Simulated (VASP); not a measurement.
Here is the system:

```xyz
2
Lattice="-2.9631 2.9631 1.6139 2.9631 -2.9631 1.6139 2.9631 2.9631 -1.6139" Properties=species:S:1:pos:R:3 pbc="T T T"
Sn     2.9631     0.0000     0.8069
Sn     0.0000     5.9262     0.0000
```

Level of theory: PBE GGA, VASP's PBE PAW potentials (set 64) (plane waves; VASP 6.6.1). Run with 480 eV cut-off, 12×12×12 Γ-centred mesh, first-order Methfessel-Paxton smearing of 0.10 eV, potentials Sn_d.

Each row applies one change to this cell, which was relaxed at other settings and keeps the small stress of the first row; at a fixed cut-off the stress holds a Pulay part, so it need not integrate to ΔE exactly. Stress is in GPa, positive when the cell is compressed.

| change | ΔE (meV/atom) | σxx | σyy | σzz | largest shear component, with its sign (GPa) | largest force (eV/Å) |
|---|---|---|---|---|---|---|
| none | 0.0 | 0.03 | 0.03 | 0.05 | 0.00 | 0.000 |
| atom 2 (Sn) moved by -0.100 Å along z | 0.7 | -0.74 | 0.83 | 0.03 | 0.00 | 0.033 |
| isotropic strain of -0.5 % | 1.2 | 0.79 | 0.79 | 0.75 | 0.00 | 0.000 |
| atom 2 (Sn) moved by 0.075 Å along z | 0.4 | 0.64 | -0.57 | 0.04 | 0.00 | 0.023 |
| atom 2 (Sn) moved by 0.200 Å along y | 34.1 | -0.42 | 2.45 | 0.35 | -1.15 | 0.722 |
| atom 2 (Sn) moved by -0.075 Å along z | 0.4 | -0.55 | 0.66 | 0.05 | 0.00 | 0.023 |
| uniaxial strain of -4.0 % along y | 18.6 | 0.74 | 5.69 | 0.81 | 0.00 | 0.151 |
| atom 1 (Sn) moved by -0.150 Å along z | 1.8 | 1.21 | -1.04 | -0.02 | 0.00 | 0.054 |

Failed runs are left out, and for metals the shear rows, which the mesh's noise covers.

The compound is Sn in the beta structure.
